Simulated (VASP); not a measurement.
OSZICAR of a VASP run on FeS2 (space group Pnnm):

OSZICAR:
```
       N       E                     dE             d eps       ncg     rms          rms(c)
DAV:   1     0.253113177828E+03    0.25311E+03   -0.12614E+04  4496   0.943E+02
DAV:   2    -0.101258334491E+02   -0.26324E+03   -0.25164E+03  4568   0.278E+02
DAV:   3    -0.380745245451E+02   -0.27949E+02   -0.26611E+02  5776   0.967E+01
DAV:   4    -0.393412711539E+02   -0.12667E+01   -0.12559E+01  5608   0.228E+01
DAV:   5    -0.393867928769E+02   -0.45522E-01   -0.45506E-01  5956   0.404E+00    0.266E+01
DAV:   6    -0.509388971495E+02   -0.11552E+02   -0.70634E+01  6148   0.117E+02    0.398E+01
DAV:   7    -0.355724876139E+02    0.15366E+02   -0.40285E+01  5332   0.119E+02    0.887E+00
DAV:   8    -0.361894240933E+02   -0.61694E+00   -0.75332E+00  5028   0.125E+01    0.539E+00
DAV:   9    -0.360323296143E+02    0.15709E+00   -0.35608E-01  6472   0.729E+00    0.158E+00
DAV:  10    -0.360280208361E+02    0.43088E-02   -0.69522E-02  6988   0.200E+00    0.494E-01
DAV:  11    -0.360281213812E+02   -0.10055E-03   -0.30418E-03  5324   0.395E-01    0.244E-01
DAV:  12    -0.360278571245E+02    0.26426E-03   -0.61400E-04  6252   0.142E-01    0.128E-01
DAV:  13    -0.360278235230E+02    0.33602E-04   -0.12513E-04  6580   0.851E-02    0.376E-02
DAV:  14    -0.360278283607E+02   -0.48377E-05   -0.95652E-06  5252   0.239E-02    0.196E-02
DAV:  15    -0.360278286800E+02   -0.31936E-06   -0.13557E-06  3120   0.127E-02
   1 F= -.36027829E+02 E0= -.36027829E+02  d E =-.715119E-27
```

Q: Which electronic solver shows in the log?

A: It is blocked Davidson (ALGO = Normal, or the opening steps of other solvers). The INCAR had ALGO = Normal.

Q: How was spin treated?

A: Without spin polarisation: there is no mag entry.

Q: Can the final energy be trusted as converged?

A: Only as far as self-consistency goes: the last energy change is below EDIFF. The log doesn't show whether the cutoff (300 eV) and k-mesh are converged. The run had EDIFF = 1E-6, NELM = 100 (PBE GGA, plane waves, VASP's PBE PAW potentials (set 64)).

The structure comes from a computed database's FeS2 entry, with the cell scaled; how it stands against other phases isn't given here. The cell was not relaxed at this level. The run is one of a series of settings (NBANDS = 28 against the base run), some of them coarse on purpose. The run is not spin-polarised, so no magnetic state was tried.
